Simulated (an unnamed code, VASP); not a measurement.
# AgW (Ag-W-W-Ag stack, (111) layers): VASP beside the unnamed code, part 2 of 2

Wanted: the spread between two codes on one cell, functional and k mesh. The cell is taken from a series of runs on this material, whose earlier steps may have relaxed, scaled, displaced or heated it; both programs get it as it stands.

VASP 6.6.1 and the unnamed code.

So far: The structure; VASP: zone-centre phonons, PBEsol.

### 3. The unnamed code: zone-centre phonons, PBEsol

Level of this step: the unnamed code beside VASP: Kohn-Sham DFT, plane waves, PBEsol (unnamed code).

The unnamed code runs on its PAW soft_1 files.

The same cell, functional, mesh and smearing now go to the unnamed code, which takes its cutoff from its data sets.

The input, input.yaml:

```yaml
crystal:
  lattice:
    - [2.7590009983, 0.0, 0.0]
    - [-1.3795004991, 2.3893649536, 0.0]
    - [0.0, 0.0, 37.5918017562]
  atoms:
    - { symbol: Ag, position: [0.0, 0.0, 0.1411481536] }
    - { symbol: W, position: [0.3333333333, 0.6666666667, 0.2062205441] }
    - { symbol: W, position: [0.6666666667, 0.3333333333, 0.2698380422] }
    - { symbol: Ag, position: [0.0, 0.0, 0.3349104327] }
  periodic: [true, true, false]
kpoints:
  mp_grid: { grid: [6, 6, 1] }
hamiltonian:
  xc: pbesol
  pseudopotentials: { kind: paw, paw: { folder: soft_1 }, xc_functional: pbe }
scf:
  occupations: { method: methfessel_paxton, width: 0.2 }
output:
  eigenvalues: true
phonons:
  method: dfpt
  qmesh: [2, 2, 1]
  temperatures: { t_max: 1000, t_step: 50 }
  qpath:
    path:
      - [0.0, 0.0, 0.0]
      - [0.5, 0.0, 0.0]
      - [0.33333333, 0.33333333, 0.0]
      - [0.0, 0.0, 0.0]
    npoints: 10
```

Launch:

```bash
dft run input.yaml --threads 4 --pin off --max-ram 12288MiB --backend cpu --events-out ev --progress --plain --runs-dir out
```

Numbers of over 12 decimals in the logs are rounded to 6 here.

Output:

```text
Warning: crystal.symmetry: narrowed to the stabiliser of the run's FFT grids — unitary ops 12 → 6. A phonons.method: dfpt run fills in the rows of the dynamical matrix that it does not solve by its symmetry operations, which is exact only for operations that map its FFT grids onto themselves: filled in by any other, the frequencies could depend on the order in which like atoms are typed, or, by more than the grids' own error, on where the crystal sits among the grids' points. Excluded: 6 operations. The run can therefore solve more perturbations, solve them on more k-points, or both, and cost more. [rest of the remark cut]
Engine: dft, aarch64-unknown-linux-gnu
Pseudopotentials: kind: paw
Pseudopotential: Ag, paw, valence charge 19, recommended cutoff 420 eV (normal), soft_1/Ag.paw
Pseudopotential: W, paw, valence charge 14, recommended cutoff 420 eV (normal), soft_1/W.paw
Functional definition: PBEsol
  exchange = pbesol_x
  correlation = pbesol_c
Crystal: 4 atoms, lattice volume = 247.815 Å³
Basis set: ecut = 420 eV, 4835 PW (Γ), exchange–correlation on 40×40×512 points (8 copies of the dense FFT grid, shifted against one another)
Bands: 40, of which v1, the nominal top of the filled ones, is band 33 counted from 1 (32 counted from 0)
Symmetry: 12 space group operations
k-points: 7 of 36 (irreducible under 6 space group operations, time reversal used)
Non-local potential: Ag, projectors of the file, l = 0: 3, l = 1: 2, l = 2: 2, l = 3: 1
Non-local potential: W, projectors of the file, l = 0: 3, l = 1: 2, l = 2: 2, l = 3: 1
PAW form: soft (Blöchl's): semilocal exchange-correlation on the pseudo side does not see the compensation charge
PAW frozen core: Ag, regenerated for the run's functional, and the local potential with it (the file was generated under x = pbe(κ = 0.804, μ = 0.219515), c = pbe(β = 0.066725))
PAW frozen core: W, regenerated for the run's functional, and the local potential with it (the file was generated under x = pbe(κ = 0.804, μ = 0.219515), c = pbe(β = 0.066725))
PAW one-centre angular grid: Ag, 590 points (default); XC on 64 Gauss nodes
PAW one-centre angular grid: W, 590 points (default); XC on 64 Gauss nodes
Initial density: superposition of atomic densities (neutral atoms: chi_scale 0, normalization atom)
Initial wavefunctions: pseudopotential atomic-orbital guess
Functional: x = pbesol(κ = 0.804, μ = 0.123457), c = pbesol(β = 0.046)
SCF iter   1: F=—  HF=-35561.274790 eV  |F-HF|=—  |Δ(HF+E_count)|=         —  Δρ=6.72e-2  dr2=7.38e1  ethr=3.10e-3  ⟨swp⟩=14.7  Hψ=2056  notcnv=0
preconditioner: auto → LDOS  [insulator: Δε(μ)=0.135 eV  Ē_g=5.744 eV  σ=0.200 eV  W_gap=0.53  n_scr=26 (ndim 8)  ℏωp=13.8 eV  f_vac=0.704  D(μ)=6.85/eV (n_scr^D=26)  ε∞_Penn≈6.7  β→1.0]
SCF iter   2: F=—  HF=-35558.576594 eV  |F-HF|=—  |Δ(HF+E_count)|=    2.70e0  S|Δr|=    0.00e0  Δρ=3.50e-2  dr2=1.56e1  ethr=3.10e-3  ⟨swp⟩=3.7  Hψ=746  notcnv=0  defer=9
SCF iter   3: F=—  HF=-35557.764300 eV  |F-HF|=—  |Δ(HF+E_count)|=   8.12e-1  S|Δr|=    0.00e0  Δρ=2.25e-2  dr2=8.71e0  ethr=3.10e-3  ⟨swp⟩=4.4  Hψ=808  notcnv=0  defer=9
SCF iter   4: F=—  HF=-35557.247146 eV  |F-HF|=—  |Δ(HF+E_count)|=   5.17e-1  S|Δr|=    0.00e0  Δρ=1.72e-2  dr2=2.06e0  ethr=3.10e-3  ⟨swp⟩=3.9  Hψ=599  notcnv=0  defer=8
SCF iter   5: F=—  HF=-35556.994440 eV  |F-HF|=—  |Δ(HF+E_count)|=   2.53e-1  S|Δr|=    0.00e0  Δρ=5.01e-3  dr2=2.36e-1  ethr=3.10e-3  ⟨swp⟩=2.6  Hψ=430  notcnv=0  defer=8
SCF iter   6: F=—  HF=-35556.993804 eV  |F-HF|=—  |Δ(HF+E_count)|=   6.36e-4  S|Δr|=    0.00e0  Δρ=2.05e-3  dr2=7.92e-2  ethr=3.58e-4  ⟨swp⟩=3.0  Hψ=570  notcnv=0  defer=6
SCF iter   7: F=—  HF=-35556.992171 eV  |F-HF|=—  |Δ(HF+E_count)|=   1.63e-3  S|Δr|=    0.00e0  Δρ=1.43e-3  dr2=4.32e-2  ethr=1.20e-4  ⟨swp⟩=2.4  Hψ=429  notcnv=0  defer=6
SCF iter   8: F=—  HF=-35556.989404 eV  |F-HF|=—  |Δ(HF+E_count)|=   2.77e-3  S|Δr|=    0.00e0  Δρ=4.35e-4  dr2=1.28e-3  ethr=6.54e-5  ⟨swp⟩=2.0  Hψ=395  notcnv=0  defer=6
SCF iter   9: F=—  HF=-35556.989539 eV  |F-HF|=—  |Δ(HF+E_count)|=   1.34e-4  S|Δr|=    0.00e0  Δρ=3.39e-4  dr2=8.76e-4  ethr=1.93e-6  ⟨swp⟩=3.3  Hψ=595  notcnv=0  defer=6
SCF iter  10: F=—  HF=-35556.989526 eV  |F-HF|=—  |Δ(HF+E_count)|=   1.21e-5  S|Δr|=    0.00e0  Δρ=9.01e-5  dr2=1.10e-4  ethr=1.33e-6  ⟨swp⟩=2.0  Hψ=348  notcnv=0  defer=6
SCF iter  11: F=—  HF=-35556.989532 eV  |F-HF|=—  |Δ(HF+E_count)|=   5.36e-6  S|Δr|=    0.00e0  Δρ=3.18e-5  dr2=3.62e-6  ethr=1.66e-7  ⟨swp⟩=3.0  Hψ=500  notcnv=0  defer=6
SCF iter  12: F=—  HF=-35556.989722 eV  |F-HF|=—  |Δ(HF+E_count)|=   1.90e-4  S|Δr|=    0.00e0  Δρ=2.78e-5  dr2=2.52e-6  ethr=5.49e-9  ⟨swp⟩=3.3  Hψ=670  notcnv=0  defer=6
SCF iter  13: F=—  HF=-35556.989721 eV  |F-HF|=—  |Δ(HF+E_count)|=   4.66e-7  S|Δr|=    0.00e0  Δρ=7.02e-6  dr2=1.02e-7  ethr=3.82e-9  ⟨swp⟩=3.1  Hψ=522  notcnv=0  defer=6
SCF iter  14: F=—  HF=-35556.989722 eV  |F-HF|=—  |Δ(HF+E_count)|=   5.35e-8  S|Δr|=    0.00e0  Δρ=2.02e-6  dr2=6.71e-9  ethr=1.55e-10  ⟨swp⟩=3.4  Hψ=678  notcnv=0  defer=6
SCF iter  15: F=—  HF=-35556.989722 eV  |F-HF|=—  |Δ(HF+E_count)|=   1.20e-8  S|Δr|=    0.00e0  Δρ=6.70e-7  dr2=1.24e-9  ethr=1.02e-11  ⟨swp⟩=3.4  Hψ=656  notcnv=0  defer=6
SCF iter  16: F=—  HF=-35556.989722 eV  |F-HF|=—  |Δ(HF+E_count)|=   3.63e-9  S|Δr|=    0.00e0  Δρ=2.09e-7  dr2=1.03e-10  ethr=1.87e-12  ⟨swp⟩=3.1  Hψ=530  notcnv=0  defer=6
SCF iter  17: F=-35556.989722 eV  HF=-35556.989722 eV  |F-HF|=2.18e-11  |Δ(HF+E_count)|=   1.91e-9  S|Δr|=    0.00e0  Δρ=4.60e-8  dr2=4.31e-12  ethr=1.00e-12  ⟨swp⟩=20.9  Hψ=2708  notcnv=0
SCF 1 converged in 17 iterations: F = -35556.989722 eV  dr2 = 4.31e-12
  greatest PAW one-centre occupation: 1.001 electrons in one spin orbital (limit 2), on the Ag atom at site 3 (counted from 0), in its partial waves of l = 0
phonons: the bands overlap, so this run is a metal and interpolates without the dipole-dipole term. If the crystal is really an insulator or semiconductor, its LO-TO splitting is missing
NSCF: frozen V_eff on 7 k-points
NSCF: frozen V_eff on 13 k-points
DFPT response loops at q = (0, 0, 0) (fractional): preconditioner auto → none (partly filled bands, converged f_vac=0.705); β = 0.50; Broyden in place of MSR1
NSCF: frozen V_eff on 26 k-points
DFPT response loops at q = (0, -0.5, 0) (fractional): mixed as the last ones told, above
SCF converged after 17 iterations
Stability not checked: this state was not tested for a lower state beside it, because cold or Methfessel-Paxton smearing, or corrected tetrahedra, fill the levels in a way that the test cannot read (fill_not_monotonic; see scf.lower_state_search)
Free energy (F): -35556.989722 eV
Harris-Foulkes:  -35556.989722 eV  (|F-HF|=2.18e-11)
Internal energy: -35556.969536 eV  (E = F + TS)
E sigma→0 (E₀):  -35556.984675 eV
Entropy (-TS):   -0.020185 eV (-5.046 meV/atom)
Fermi energy:    -4.581921 eV
--- Per-component energies (eV) ---
  E_band       = -2219.059990
  E_kinetic    = 1779.700785
  E_local      = -367745.928516  (includes V_loc(G=0)·N_el)
  E_nonlocal   = 24.193980
  E_hartree    = 182957.300785
  E_xc         = -846.937040
  E_vxc        = -862.687566  (∫ρ·V_xc dr)
  E_paw        = -24678.135665  (= ΣΔE_a)
  E_vpaw       = -1328.942002  (= ΣTr[D̂ρ^β])
  E_aug_tail   = 0.001043  (compensation charges beyond the density's cutoff)
  E_ewald      = 172951.745895
  E_core_change = 1.089196  (= ΣΔE_core)
  E_smearing   = -0.020185  (= −TS)
  E_closure    = 0.000000  (closes the sum)
  Σ components = -35556.989722   (vs F -35556.989722, Δ=0.00e0)
--- Band table (eV; the first three rows and the last of 7) ---
  k-point 0: bands = [... 29 lower, -8.1851, -6.3096, -5.3585, -4.9650, -4.9650, -4.6867, -4.6763, -4.6763, ... 3 higher]
  k-point 1: bands = [... 29 lower, -8.2831, -6.2827, -5.9155, -5.5096, -4.5932, -4.2100, -3.9601, -3.7202, ... 3 higher]
  k-point 2: bands = [... 29 lower, -7.6111, -6.7670, -5.5109, -4.5203, -4.0767, -3.6172, -2.3000, -1.4618, ... 3 higher]
  k-point 6: bands = [... 29 lower, -5.7223, -5.4651, -5.4651, -5.4188, -3.3162, -2.0345, -2.0345, 1.2892, ... 3 higher]
--- Phonons (Γ-DFPT): 8 representative perturbations + reference (Σ response iterations 39) ---
  ASR residual: 1.174e-4 → 0.000e0 eV/Å²; symmetrization residual: 5.868e-5 eV/Å²
  The last average, over the group as it would stand without the narrowing to the FFT grids, took up to 1.098e-5 eV/Å² of the zone centre's force constants
  ASR residual per site (eV/Å²): 1.02e-4 1.17e-4 1.10e-4 1.03e-4
  Γ frequencies (cm⁻¹): -46.45 -46.45 0.00 0.00 0.00 49.86 49.86 53.60 53.60 92.25 124.97 190.45
--- Phonons (arbitrary-q DFPT): 2 irreducible q on the 2×2×1 mesh ---
  q = [0.0000, 0.0000, 0.0000] (star 1, of the zone-centre solve; hermiticity 8.63e-6, symmetrization 1.61e-11, taken by the last average 8.07e-7): -46.45 -46.45 -0.00 0.00 0.00 49.86 49.86 53.60 53.60 92.25 124.97 190.45
  q = [0.0000, -0.5000, 0.0000] (star 3, 12 solved perturbations on 13 of 36 k-point pairs; hermiticity 8.73e-6, symmetrization 3.89e-6, taken by the last average 8.25e-7): -98.74 71.32 76.03 83.20 91.39 105.51 114.01 114.32 133.27 169.31 201.64 202.39
  sum rule: each row above includes the acoustic sum rule's correction from the zone centre's row sums; it moved no ω² by more than (0.51 cm⁻¹)²
  mesh force constants: q→R imaginary residual 2.45e-17; ASR residual 1.174e-4 → 0.000e0 eV/Å²; symmetrization residual 5.329e-15 eV/Å²
  interpolated dispersion: 31 rows × 12 modes
  density of states and harmonic sums: on the 26×26×1 q-mesh, interpolated from the force constants of a 2×2×1 supercell (no non-analytic term)
  largest difference from the sums on the solved wave vectors: F 1.50e-1 eV, S 2.15e-4 and C_V 6.52e-5 eV/K
  zero-point energy: 0.075925 eV/cell   skipped modes (ω ≤ 0): 94, of them read as no rigid motion or as one in doubt: 91 (1.241e0 modes/cell left out, lowest -98.74 cm⁻¹)   left out of the sums: 1.04e-1 of the cell's modes: C_V's classical limit lies that fraction below 3 k_B per atom; for a crystal, a wire or a layer, F and S can be off by more, and a phonons.interpolated_qmesh denser along its periods is the remedy for the sampling
```

Elapsed: 78 s, on 4 threads of Arm Neoverse V2, shared host; peak memory 1.1 GiB.

Reading the cycles: dr2 is the Hartree energy of the density residual (eV), the measure of convergence; HF is the Harris–Foulkes estimate of the energy, which meets the free energy F at convergence.

### 4. Differences

Known differences besides the potentials themselves: the unnamed code cuts the interaction across the vacuum, VASP repeats the sheet without a dipole correction; VASP's run holds the zone centre alone; the data sets hold 66 valence electrons in the unnamed code (on its PAW soft_1 files) and 34 in VASP; the cutoff is 420 eV in the unnamed code and 600 eV in VASP; the unnamed code makes its cores anew for this functional, VASP keeps those of its PBE data sets. Total energies have different zeros and are not compared.

Compared:

| quantity | unnamed code | VASP | difference |
| --- | --- | --- | --- |
| optical mode 1 to 2 (imaginary, printed as negative) (cm⁻¹) | -46.5 | -48.2 | +1.8 |
| optical mode 3 to 4 (cm⁻¹) | 49.9 | 49.2 | +0.7 |
| optical mode 5 to 6 (cm⁻¹) | 53.6 | 53.2 | +0.68 % |
| optical mode 7 (cm⁻¹) | 92.2 | 91.8 | +0.54 % |
| optical mode 8 (cm⁻¹) | 125.0 | 123.7 | +1.03 % |
| optical mode 9 (cm⁻¹) | 190.4 | 187.9 | +1.35 % |

Modes are paired by rising frequency, not by their patterns, so a pair may set unlike modes beside each other; they are those without the splitting of longitudinal modes. Where the cell holds vacuum, a pressure given here is an average over it and none of the material.

### 5. What came out

| Property | Result |
| --- | --- |
| r.m.s. difference of the optical zone-centre modes, each program's sorted by frequency (zone-centre phonons, PBEsol) | 1.3 cm⁻¹ |
| difference in optical mode 9 (zone-centre phonons, PBEsol) | +1.4 % |

**Reading.** The r.m.s. difference of the optical zone-centre modes, each program's sorted by frequency is 1.3 cm⁻¹ (zone-centre phonons, PBEsol). The data sets hold unlike numbers of valence electrons (66 in the unnamed code and 34 in VASP), so part of the differences may come from the potentials. Among the rows given in per cent, the largest difference of the zone-centre phonons, PBEsol pair is in optical mode 9, +1.4 %. Such differences can come from data sets, numerical settings and the points named under the comparisons, not from the functional's error against experiment.

[Lines on the potential files, build, host, timing and source positions are cut from VASP's logs without a mark.]

[Logs are printed without paths, hosts, clocks, repeated set-up lines and the standing remarks that a program may print on its own settings, such as how far it seeks lower states.]

[Hosts, paths, dates, database ids (printed as entryN), source tags and the programs' standing remarks are cut or masked in the printed files.]

[VASP runs that did not converge can be left out without a line of their own.]
